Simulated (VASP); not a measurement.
VASP runs on CsI (CsCl type) share one base input (PBE GGA, plane waves, VASP's PBE PAW potentials (set 64)) and change the settings named in each case.

**KPOINTS**
```
Automatic
0
Gamma
5 5 5
0 0 0
```

### INCAR
```
SYSTEM = CsI
PREC = Accurate
ENCUT = 400
EDIFF = 1E-6
NELM = 100
ALGO = Normal
LREAL = .FALSE.
LASPH = .TRUE.
ISMEAR = 0
SIGMA = 0.05
GGA = PE
LMAXMIX = 4
LWAVE = .FALSE.
LCHARG = .FALSE.
ISIF = 2
```

File POSCAR:
```
CsI
1
    4.5879180000     0.0000000000     0.0000000000
    0.0000000000     4.5378690000     0.0000000000
    0.0000000000     0.0000000000     4.5305140000
Cs I
1 1
Direct
  0.0000000000   0.0000000000   0.0000000000
  0.5155000000   0.5000000000   0.5000000000
```

POTCAR, in this order: Cs_sv I (PBE.64 set). Program: vasp_std.

```tsv
change	pressure (GPa)	electronic steps
base run	0.94	12
NBANDS = 9	0.94	12
NBANDS = 10	0.94	12
NBANDS = 16	0.95	12
NBANDS = 24	0.94	12
```

The compound is CsI in the CsCl type structure. The cell was not relaxed at this level, atoms are displaced from their ideal sites.
